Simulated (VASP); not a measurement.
Pt2SeS:

```
CELL_PARAMETERS angstrom
4.41594 0.00000 0.00000
-2.20797 3.82432 0.00000
0.00000 0.00000 4.63674
ATOMIC_POSITIONS crystal
Pt 0.33333 0.66667 0.00000
Pt 0.66667 0.33333 0.00000
Se 0.00000 0.00000 0.00000
S 0.00000 0.00000 0.50000
```

The cell was built by a generator and needn't be a form met in nature.

* Program: VASP 6.6.1
* Task: relaxation of cell and atoms
* Functional: PBE
* Potentials or basis: VASP PAW PBE potentials, release 64 (Pt, Se, S)
* Cutoff: 600 eV
* k mesh: 7 × 7 × 6
* Occupations: gaussian, width 0.05 eV
* Spin: no spin polarisation

At the start: pressure 16.8 GPa; volume 19.58 Å³/atom.

Question: How do energy, volume and symmetry change on relaxing?

Answer: Over 11 steps the energy falls by 133.4 meV/atom and the volume is 22.62 Å³/atom (+15.6 %); space group P6/mmm (No. 191, to 0.05 Å).

Step by step:
| step | energy change (eV) | largest force (eV/Å) | pressure (GPa) | volume (Å³) |
| --- | --- | --- | --- | --- |
| 1 | 0.0000 | 0.0000 | 16.84 | 78.30 |
| 2 | 0.0664 | 0.0000 | -9.21 | 103.99 |
| 3 | -0.4971 | 0.0000 | 0.00 | 89.18 |
| 4 | -0.4976 | 0.0000 | 0.31 | 88.89 |
| 5 | -0.4975 | 0.0000 | 0.54 | 88.66 |
| 6 | -0.5309 | 0.0000 | 0.30 | 89.83 |
| 7 | -0.5324 | 0.0000 | 0.19 | 90.52 |
| 8 | -0.5334 | 0.0000 | 0.22 | 90.25 |
| 9 | -0.5334 | 0.0000 | 0.21 | 90.28 |
| 10 | -0.5335 | 0.0000 | -0.21 | 90.70 |
| 11 | -0.5336 | 0.0000 | 0.00 | 90.49 |

Final structure:
```cif
data_structure
_symmetry_space_group_name_H-M 'P 1'
_symmetry_Int_Tables_number 1
_cell_length_a 4.5955
_cell_length_b 4.5955
_cell_length_c 4.9479
_cell_angle_alpha 90.000
_cell_angle_beta 90.000
_cell_angle_gamma 120.000
_cell_volume 90.49
loop_
_atom_site_label
_atom_site_type_symbol
_atom_site_fract_x
_atom_site_fract_y
_atom_site_fract_z
_atom_site_occupancy
Pt1 Pt 0.33333 0.66667 0.00000 1
Pt2 Pt 0.66667 0.33333 0.00000 1
Se1 Se 0.00000 0.00000 0.00000 1
S1 S 0.00000 0.00000 0.50000 1
```

Caveat: the volume moved by over 15 % at a fixed basis, so the end points are rough.

Run time: the PBE cell relaxation behind this (4 atoms in its input) took 6.7 min of wall time on one MPI rank of Intel Xeon Platinum 8488C (Sapphire Rapids). The command was `mpirun -np 1 vasp_std > vasp.out`. The host was shared with other jobs, which can slow a run.
